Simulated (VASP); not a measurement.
Consider the following.

```
GdPd2Ge2
1.0
   -2.12711     2.12711     5.07986
    2.12711    -2.12711     5.07986
    2.12711     2.12711    -5.07986
Gd Ge Pd
1 2 2
Direct
  0.00000   0.00000   0.00000
  0.61991   0.61991   0.00000
  0.38009   0.38009   0.00000
  0.25000   0.75000   0.50000
  0.75000   0.25000   0.50000
```

Calculation: PBEsol GGA, VASP's PBE PAW potentials (set 64) (plane waves; VASP). Settings: 300 eV cut-off, 5×5×5 Γ-centred mesh, Gaussian smearing of 0.050 eV, potentials Gd Ge_d Pd.

At this cut-off the stress carries a Pulay error, which pulls relaxed volumes low. The run has a spin-polarised start. With one Gd per cell, all Gd moments are held parallel (ferromagnetic); antiferromagnetic orders, which need a larger cell, were not tried.

Q: What does the run give for the cell moment, energy per atom (σ→0), pressure, largest force, band gap (on the k-mesh) with the smallest direct gap where there is one?

A: 
The band gap (on the k-mesh) comes out as none (metal, semimetal or under 0.01 eV) and the cell moment comes out as 7.17 μB. The energy per atom (σ→0) is -7.606 eV/atom and the pressure is -3.44 GPa. The largest force comes out as 0.157 eV/Å.

Q: Give the moment on each site (PAW-sphere projection).

A: 
```
site  moment (μB)
----  -----------
Gd1          6.82
Ge2          0.00
Ge3          0.00
Pd4          0.03
Pd5          0.03
```

The structure comes from a computed database's GdPd2Ge2 entry (I4/mmm); how it stands against other phases isn't given here. The cell was not relaxed at this level. The k-mesh is coarse (spacing up to 0.42 per Å, 2π included), so the numbers may not be converged in it.
